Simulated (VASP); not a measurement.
OSZICAR of a VASP run on Hf:

### OSZICAR
```
       N       E                     dE             d eps       ncg     rms          rms(c)
DAV:   1     0.625189358880E+03    0.62519E+03   -0.67042E+04  1400   0.104E+03
DAV:   2    -0.104319469735E+03   -0.72951E+03   -0.70166E+03  1360   0.309E+02
DAV:   3    -0.158668428303E+03   -0.54349E+02   -0.51174E+02  1528   0.534E+01
DAV:   4    -0.161789420784E+03   -0.31210E+01   -0.29635E+01  1496   0.113E+01
DAV:   5    -0.161962131357E+03   -0.17271E+00   -0.16778E+00  1536   0.207E+00    0.181E+02
DAV:   6    -0.156040695786E+03    0.59214E+01   -0.71427E+01  1504   0.195E+01    0.811E+01
DAV:   7    -0.160902533187E+03   -0.48618E+01   -0.10974E+02  1448   0.178E+01    0.670E+01
DAV:   8    -0.151074687088E+03    0.98278E+01   -0.48894E+01  1456   0.122E+01    0.125E+01
DAV:   9    -0.151420598111E+03   -0.34591E+00   -0.37374E+00  1440   0.396E+00    0.118E+01
DAV:  10    -0.151428509797E+03   -0.79117E-02   -0.22556E-01  1576   0.935E-01    0.830E+00
DAV:  11    -0.151419870412E+03    0.86394E-02   -0.40241E-01  1472   0.175E+00    0.346E+00
DAV:  12    -0.151389718871E+03    0.30152E-01   -0.14901E-01  1488   0.113E+00    0.974E-01
DAV:  13    -0.151389242767E+03    0.47610E-03   -0.13263E-02  1480   0.332E-01    0.801E-01
DAV:  14    -0.151389310963E+03   -0.68196E-04   -0.17137E-03  1448   0.124E-01    0.966E-01
DAV:  15    -0.151389010652E+03    0.30031E-03   -0.96294E-04  1488   0.779E-02    0.551E-01
DAV:  16    -0.151388999232E+03    0.11420E-04   -0.13717E-04  1584   0.278E-02    0.429E-01
DAV:  17    -0.151388997615E+03    0.16173E-05   -0.71490E-06  1144   0.595E-03    0.401E-01
DAV:  18    -0.151388986845E+03    0.10769E-04   -0.10194E-05  1232   0.807E-03    0.304E-01
DAV:  19    -0.151388983216E+03    0.36292E-05   -0.97132E-06  1248   0.794E-03    0.190E-01
DAV:  20    -0.151388982912E+03    0.30428E-06   -0.12663E-06   824   0.378E-03
   1 F= -.15138898E+03 E0= -.15096988E+03  d E =-.838207E+00
```

Which electronic solver shows in the log?

It is blocked Davidson (ALGO = Normal, or the opening steps of other solvers). The INCAR had ALGO = Normal.

Can the final energy be trusted as converged?

The calculation finished and met its thresholds. It stopped with EDIFF = 1E-6, NELM = 100 (PBE GGA, plane waves, VASP's PBE PAW potentials (set 64)).  That covers the electronic steps only: the vacuum is just 3 Å thick, too thin to isolate the sheet from its periodic images, and VASP warned that the cell has no field-free region.

The cell is a sheet with vacuum, built from a generated structure.
